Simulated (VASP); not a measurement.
**Silicene and its bilayer**

What are the lattice, gap and band positions of silicene, and what does a second sheet change?

Method: PBE with D3(BJ); plane waves and PAW (Si), in VASP 6.6.1.

Report form: the programs' logs are mostly left out.

## Step 1: Starting point

The cell holds 2 atoms: 2 Si. Cell: a = 3.870 Å, b = 3.870 Å, c = 22.000 Å, α = 90.0°, β = 90.0°, γ = 120.0°. Vacuum lies along c.

Structure file:

```xyz
2
Lattice="3.8700 0.0000 0.0000 -1.9350 3.3515 0.0000 0.0000 0.0000 22.0000" Properties=species:S:1:pos:R:3
Si    0.0000    2.2343   10.7750
Si    1.9350    1.1172   11.2250
```

## Step 2: Relaxing the monolayer

The sheet's cell relaxes in its plane with the atoms, while the vacuum is kept.

The input, INCAR:

```
SYSTEM = Si
PREC = Normal
ENCUT = 350
EDIFF = 1E-06
NELM = 120
ISMEAR = 0
SIGMA = 0.03
LREAL = .FALSE.
ALGO = Normal
GGA = PE
IVDW = 12
NBANDS = 10
LORBIT = 11
LWAVE = .FALSE.
LCHARG = .FALSE.
KPAR = 4
IBRION = 2
NSW = 50
ISIF = 3
EDIFFG = -0.015
POTIM = 0.4
IDIPOL = 3
LDIPOL = .TRUE.
DIPOL = 0.5 0.5 0.5
LATTICE_CONSTRAINTS = .TRUE. .TRUE. .FALSE.
```

The input, POSCAR:

```
Si
1.0
    3.8700000000      0.0000000000      0.0000000000
   -1.9350000000      3.3515183126      0.0000000000
    0.0000000000      0.0000000000     22.0000000000
Si
2
Direct
    0.3333333333      0.6666666667      0.4897727273
    0.6666666667      0.3333333333      0.5102272727
```

The input, KPOINTS:

```
Automatic mesh
0
Gamma
9 9 1
0 0 0
```

PAW data sets: Si (PBE family, release 64).

The run is started by

```console
$ mpirun -np 4 vasp_std
```

Wall time 21 s (4 MPI ranks of Intel Xeon Platinum 8488C (Sapphire Rapids), shared host); peak memory 0.78 GiB; 78 s of CPU time.

Dispersion corrections of this kind ignore metallic screening and tend to overbind metals. The run keeps the 12 symmetry operations of its start, so it cannot find a distortion of lower symmetry.

The steps of the relaxation:

| step | energy less that of the first step (eV) | largest force (eV/Å) | pressure (GPa) | volume (Å³) |
| --- | --- | --- | --- | --- |
| 1 | 0.0000 | 0.0036 | -0.17 | 285.35 |
| 2 | -0.0012 | 0.0582 | 0.12 | 280.56 |
| 3 | -0.0022 | 0.0316 | 0.00 | 282.50 |
| 4 | -0.0023 | 0.0285 | 0.00 | 282.45 |
| 5 | -0.0024 | 0.0184 | 0.00 | 282.30 |
| 6 | -0.0025 | 0.0030 | 0.00 | 281.99 |

| cell as run | before | after | change |
| --- | --- | --- | --- |
| a (Å) | 3.870 | 3.847 | -0.6 % |
| b (Å) | 3.870 | 3.847 | -0.6 % |

The atoms that moved most (Å, along periodic axes as changes of fractional coordinates times the final cell, across vacuum about the mean position):

| atom | dx | dy | dz | length |
| --- | --- | --- | --- | --- |
| Si1 | 0.000 | 0.000 | -0.011 | 0.011 |
| Si2 | 0.000 | 0.000 | 0.011 | 0.011 |

Final coordinates:

```
Si
1.0
     3.84715    0.00000    0.00000
    -1.92358    3.33173    0.00000
     0.00000    0.00000   22.00000
Si
2
Direct
  0.33333 0.66667 0.48927
  0.66667 0.33333 0.51073
```

This step gave:

```
electronic cycles       : 46
electrons               : 8
free energy (TOTEN)     : -9.941 eV
energy at zero smearing : -9.941 eV
Fermi energy            : -3.082 eV
metallic                : yes
dipole moment           : 0, 0, 0 e·Å
```

The run ended after 6 ionic steps, 0.003 eV below its first step, once forces and stress met EDIFFG = -0.015.

## Step 3: A second relaxation

The plane waves were chosen for the start cell, so the relaxation is repeated from its end.

INCAR, as its differences from that of step 2:

```diff
@@ -17,3 +17,3 @@
 IBRION = 2
-NSW = 50
+NSW = 30
 ISIF = 3
```

The input, POSCAR:

```
Si
1.0
    3.8471527448      0.0000000000      0.0000000000
   -1.9235763724      3.3317320092      0.0000000000
    0.0000000000      0.0000000000     22.0000000000
Si
2
Direct
    0.3333333333      0.6666666667      0.4892674048
    0.6666666667      0.3333333333      0.5107325952
```

KPOINTS is that of step 2.

The run is started by

```console
$ mpirun -np 4 vasp_std
```

Elapsed: 9 s, on 4 MPI ranks; peak memory 0.75 GiB; 33 s of CPU time.

Little changed from the start: no atom moved by 0.005 Å and no cell edge by 0.1 %.

Numbers from this step:

| Property | Result |
| --- | --- |
| electronic cycles | 21 |
| Fermi energy | -3.078 eV |

The start already met the threshold, so nothing moved.

## Step 4: Potential and states of the slab

A static run writes the electrostatic potential without exchange and correlation (LVHAR), which is flat in the vacuum and gives the level to count from. The dipole correction cancels the field that unlike faces would set up across the vacuum.

The input, INCAR:

```
SYSTEM = Si
PREC = Normal
ENCUT = 350
EDIFF = 1E-06
NELM = 120
ISMEAR = 0
SIGMA = 0.03
LREAL = .FALSE.
ALGO = Fast
GGA = PE
IVDW = 12
NBANDS = 10
LORBIT = 11
LWAVE = .FALSE.
LCHARG = .TRUE.
IDIPOL = 3
LDIPOL = .TRUE.
DIPOL = 0.5 0.5 0.5
LVHAR = .TRUE.
LVACPOTAV = .TRUE.
NEDOS = 1500
LELF = .TRUE.
```

POSCAR is that of step 3.

KPOINTS is that of step 3.

The input, KPOINTS_OPT:

```
Line mode
14
Line-mode
Reciprocal
  0.00000000   0.00000000   0.00000000 GAMMA
  0.50000000   0.00000000   0.00000000 M

  0.50000000   0.00000000   0.00000000 M
  0.33333333   0.33333333   0.00000000 K

  0.33333333   0.33333333   0.00000000 K
  0.00000000   0.00000000   0.00000000 GAMMA
```

The run is started by

```console
$ mpirun -np 4 vasp_std
```

Wall time 14 s (4 MPI ranks); peak memory 0.57 GiB; 52 s of CPU time.

Numbers from this step:

- electronic cycles: 20
- vacuum levels: 1.514, 1.514 eV
- work functions of the upper and lower face: 4.592, 4.592 eV

The electronic bands at the labelled points (eV, zero at the Fermi level; # counts the bands kept):

| point | #1 | #2 | #3 | #4 | #5 | #6 | #7 | #8 |
| --- | --- | --- | --- | --- | --- | --- | --- | --- |
| Γ | -11.11 | -3.20 | -1.19 | -1.19 | 2.06 | 2.53 | 3.05 | 3.05 |
| 0.46 of the way | -10.48 | -4.14 | -2.51 | -1.96 | 1.85 | 2.70 | 4.45 | 4.98 |
| M | -8.85 | -7.18 | -2.59 | -1.03 | 0.63 | 1.17 | 5.55 | 6.45 |
| 0.54 of the way | -8.55 | -7.24 | -3.81 | -0.69 | 0.55 | 3.15 | 4.64 | 6.18 |
| K | -7.81 | -7.81 | -4.47 | 0.00 | 0.00 | 3.99 | 5.73 | 6.22 |
| 0.46 of the way | -9.99 | -5.10 | -2.95 | -2.05 | 2.22 | 3.53 | 3.78 | 4.57 |
| Γ | -11.11 | -3.20 | -1.19 | -1.19 | 2.06 | 2.53 | 3.05 | 3.05 |

Zero at the Fermi level. Table of planar average of the electrostatic potential by height:

height (Å), planar average of the electrostatic potential (eV) and a bar from the least value:
```
        0        4.6 ##############################
        1        4.6 ##############################
        2        4.6 ##############################
        3        4.6 ##############################
        4        4.6 ##############################
        5        4.6 ##############################
        6        4.6 ##############################
        7        4.6 ##############################
        8        4.6 ##############################
        9        4.2 ##############################
       10       -0.3 ########################
       11      -18.3 
       12       -0.3 ########################
       13        4.2 ##############################
       14        4.6 ##############################
       15        4.6 ##############################
       16        4.6 ##############################
       17        4.6 ##############################
       18        4.6 ##############################
       19        4.6 ##############################
       20        4.6 ##############################
       21        4.6 ##############################
```

ELF in the ca plane at fractional y = 0.333, with atoms of Si within 0.2 Å of it. It is the smooth field of the valence electrons, not physical close to the nuclei.

Values, 6 rows by 16 columns, each cell a mean:
```
0.00 0.00 0.00 0.00 0.00 0.00 0.03 0.00 0.06 0.37 0.74 0.78 0.63 0.18 0.02 0.04
0.00 0.00 0.00 0.00 0.00 0.00 0.00 0.00 0.05 0.31 0.42 0.42 0.78 0.32 0.02 0.00
0.00 0.00 0.00 0.00 0.00 0.00 0.00 0.00 0.05 0.33 0.54 0.56 0.76 0.29 0.03 0.00
0.00 0.00 0.00 0.00 0.00 0.00 0.00 0.01 0.07 0.40 0.76 0.78 0.53 0.12 0.01 0.00
0.00 0.00 0.00 0.00 0.00 0.00 0.01 0.00 0.09 0.44 0.59 0.49 0.19 0.03 0.00 0.00
0.00 0.00 0.00 0.00 0.00 0.00 0.00 0.00 0.08 0.43 0.66 0.60 0.28 0.04 0.00 0.00
```
Columns run along c (16.0 Å, from fractional 0.01 to 0.74 of the cell), rows up along a (3.8 Å). Atoms in or near the plane, at fractional coordinates: Si at (0.51, 0.67).

Valence density in the ca plane at fractional y = 0.333, with atoms of Si within 0.2 Å of it. It is the smooth field of the valence electrons, not physical close to the nuclei.

Ten even steps from '0' (-0.02 e/Å³) to '9' (0.43 e/Å³), each cell a mean:
```
00000000000000000000000001236997521000000000
00000000000000000000000001247998741000000000
00000000000000000000000001247513752100000000
00000000000000000000000001247403752100000000
00000000000000000000000001247988742100000000
00000000000000000000000001246998521000000000
00000000000000000000000001235775311000000000
00000000000000000000000001235554210000000000
00000000000000000000000001235553210000000000
00000000000000000000000001235765311000000000
```
Columns run along c (16.0 Å, from fractional 0.01 to 0.74 of the cell), rows up along a (3.8 Å). Atoms in or near the plane, at fractional coordinates: Si at (0.51, 0.67).

The vacuum level lies 4.59 eV above the Fermi level at the upper face; both faces agree, as the slab has next to no dipole.

The program found no field-free point at its default tolerance, but its printed level agrees with the flat part of the planar average.

## Step 5: The slab in a field, field -0.1

A field across the slab, with the atoms held, gives the electronic response: the dipole changes linearly with the field, and the energy has a linear term from the slab's own dipole and a quadratic one from its polarisability.

The input, INCAR:

```
SYSTEM = Si
PREC = Normal
ENCUT = 350
EDIFF = 1E-06
NELM = 120
ISMEAR = 0
SIGMA = 0.03
LREAL = .FALSE.
ALGO = Fast
GGA = PE
IVDW = 12
NBANDS = 10
LORBIT = 11
LWAVE = .FALSE.
LCHARG = .FALSE.
KPAR = 4
IDIPOL = 3
LDIPOL = .TRUE.
DIPOL = 0.5 0.5 0.5
EFIELD = -0.1
```

POSCAR is that of step 4.

KPOINTS is that of step 4.

The run is started by

```console
$ mpirun -np 4 vasp_std
```

The job ended after 9 s (4 MPI ranks; peak memory 0.72 GiB).

Numbers from this step:

| Item | Value |
| --- | --- |
| electronic cycles | 21 |
| free energy (TOTEN) | -9.942 eV |
| energy at zero smearing | -9.942 eV |
| Fermi energy | -3.079 eV |
| dipole moment | 0, 0, -0.02352 e·Å |

VASP counts the dipole in electrons times Å, so a positive number points the physical dipole along −c. A positive EFIELD is likewise a physical field along −c.

Energy at zero smearing: -9.94170 eV.

## Step 6: The slab in a field, field 0.1

INCAR, as its differences from that of step 5:

```diff
@@ -19,2 +19,2 @@
 DIPOL = 0.5 0.5 0.5
-EFIELD = -0.1
+EFIELD = 0.1
```

POSCAR is that of step 5.

KPOINTS is that of step 5.

The run is started by

```console
$ mpirun -np 4 vasp_std
```

Run time: 8.8 s. Hardware: 4 MPI ranks; peak memory 0.73 GiB.

This step gave:

| Property | Result |
| --- | --- |
| dipole moment | 0, 0, 0.02352 e·Å |

Energy at zero smearing: -9.94170 eV.

## Step 7: A rigid stacking

System of this step: bilayer of silicene. The cell holds 4 atoms: 4 Si. Its edges and angles: a = 3.847 Å, b = 3.847 Å, c = 21.044 Å, α = 90.0°, β = 90.0°, γ = 120.0°. upper sheet same orientation, shifted by (0.00, 0.00). Vacuum lies along c.

Two rigid sheets are set at a typed distance in several high-symmetry stackings, to find where to start. The upper sheet is shifted or turned in the plane and never flipped over.

INCAR, as its differences from that of step 6:

```diff
@@ -3,3 +3,3 @@
 ENCUT = 350
-EDIFF = 1E-06
+EDIFF = 1E-05
 NELM = 120
@@ -11,3 +11,3 @@
 IVDW = 12
-NBANDS = 10
+NBANDS = 14
 LORBIT = 11
@@ -19,2 +19 @@
 DIPOL = 0.5 0.5 0.5
-EFIELD = 0.1
```

The input, POSCAR:

```
Si
1.0
    3.8471527448      0.0000000000      0.0000000000
   -1.9235763724      3.3317320092      0.0000000000
    0.0000000000      0.0000000000     21.0444683776
Si
4
Direct
    0.3333333300      0.6666666700      0.4039066200
    0.6666666700      0.3333333300      0.4263464400
    0.3333333300      0.6666666700      0.5736535600
    0.6666666700      0.3333333300      0.5960933800
```

KPOINTS is that of step 6.

The run is started by

```console
$ mpirun -np 4 vasp_std
```

Wall time 9.4 s (4 MPI ranks); peak memory 0.71 GiB; 34 s of CPU time.

The gap is read on the k-mesh alone, so it is an upper bound where the band edges lie off the mesh.

Numbers from this step:

```
electronic cycles              : 20
electrons                      : 16
free energy (TOTEN)            : -20.21 eV
Fermi energy                   : -1.666 eV
metallic                       : no
dipole moment                  : 0, 0, 0 e·Å
gap on the k-mesh              : 0.1848 eV
least direct gap on the k-mesh : 0.1984 eV
```

Force by atom:

| atom | x (eV/Å) | y (eV/Å) | z (eV/Å) | size |
| --- | --- | --- | --- | --- |
| Si1 | 0.000 | 0.000 | -0.059 | 0.059 |
| Si2 | 0.000 | 0.000 | 0.422 | 0.422 |
| Si3 | 0.000 | 0.000 | -0.422 | 0.422 |
| Si4 | 0.000 | 0.000 | 0.059 | 0.059 |

Energy at zero smearing: -20.21259 eV.

## Step 8: A rigid stacking

INCAR is that of step 7.

POSCAR, as its differences from that of step 7:

```diff
@@ -10,3 +10,3 @@
     0.6666666700      0.3333333300      0.4263464400
-    0.3333333300      0.6666666700      0.5736535600
-    0.6666666700      0.3333333300      0.5960933800
+    0.6666666700      0.3333333300      0.5736535600
+    0.0000000000      1.0000000000      0.5960933800
```

KPOINTS is that of step 7.

The run is started by

```console
$ mpirun -np 4 vasp_std
```

Run time: 9.2 s. Hardware: 4 MPI ranks; peak memory 0.7 GiB; 34 s of CPU time.

Energy at zero smearing: -20.51344 eV.

## Step 9: A rigid stacking

INCAR is that of step 8.

POSCAR, as its differences from that of step 8:

```diff
@@ -10,3 +10,3 @@
     0.6666666700      0.3333333300      0.4263464400
-    0.6666666700      0.3333333300      0.5736535600
-    0.0000000000      1.0000000000      0.5960933800
+    1.0000000000      0.0000000000      0.5736535600
+    0.3333333300      0.6666666700      0.5960933800
```

KPOINTS is that of step 8.

The run is started by

```console
$ mpirun -np 4 vasp_std
```

Elapsed: 8.2 s, on 4 MPI ranks; peak memory 0.7 GiB.

Energy at zero smearing: -20.26900 eV.

## Step 10: A rigid stacking

INCAR is that of step 9.

POSCAR, as its differences from that of step 9:

```diff
@@ -10,3 +10,3 @@
     0.6666666700      0.3333333300      0.4263464400
-    1.0000000000      0.0000000000      0.5736535600
+    0.6666666700      0.3333333300      0.5736535600
     0.3333333300      0.6666666700      0.5960933800
```

KPOINTS is that of step 9.

The run is started by

```console
$ mpirun -np 4 vasp_std
```

Run time: 9.4 s. Hardware: 4 MPI ranks; peak memory 0.7 GiB.

The gap is under twice the smearing width, so the edge states are partly filled and the run can't tell a small gap from a semimetal.

Energy at zero smearing: -20.31040 eV.

## Step 11: A rigid stacking

INCAR is that of step 10.

POSCAR, as its differences from that of step 10:

```diff
@@ -10,3 +10,3 @@
     0.6666666700      0.3333333300      0.4263464400
-    0.6666666700      0.3333333300      0.5736535600
-    0.3333333300      0.6666666700      0.5960933800
+    0.0000000000      1.0000000000      0.5736535600
+    0.6666666700      0.3333333300      0.5960933800
```

KPOINTS is that of step 10.

The run is started by

```console
$ mpirun -np 4 vasp_std
```

It took 7.4 s on 4 MPI ranks; peak memory 0.71 GiB.

Energy at zero smearing: -20.34471 eV.

## Step 12: Relaxing the bilayer

The lowest stacking relaxes at the monolayer's lattice.

INCAR, as its differences from that of step 11:

```diff
@@ -3,3 +3,3 @@
 ENCUT = 350
-EDIFF = 1E-05
+EDIFF = 1E-06
 NELM = 120
@@ -16,2 +16,8 @@
 KPAR = 4
+IBRION = 2
+NSW = 50
+ISIF = 2
+EDIFFG = -0.015
+POTIM = 0.4
+MAXMIX = 40
 IDIPOL = 3
```

POSCAR, as its differences from that of step 11:

```diff
@@ -10,3 +10,3 @@
     0.6666666700      0.3333333300      0.4263464400
-    0.0000000000      1.0000000000      0.5736535600
-    0.6666666700      0.3333333300      0.5960933800
+    0.6666666700      0.3333333300      0.5736535600
+    0.0000000000      1.0000000000      0.5960933800
```

KPOINTS is that of step 11.

The run is started by

```console
$ mpirun -np 4 vasp_std
```

Elapsed: 46 s, on 4 MPI ranks; peak memory 0.77 GiB.

(Part 1 of 2 ends here.)

[Lines on the potential files, build, host, timing and source positions are cut from VASP's logs without a mark.]

[Logs are printed without paths, hosts, clocks, repeated set-up lines and the standing remarks that a program may print on its own settings, such as how far it seeks lower states.]

[Hosts, paths, dates, database ids (printed as entryN), source tags and the programs' standing remarks are cut or masked in the printed files.]

[Runs that stopped without an error message from VASP are left out.]

[In band tables of VASP the shares of atoms and orbitals are scaled to a sum of 1 inside the atoms' spheres.]
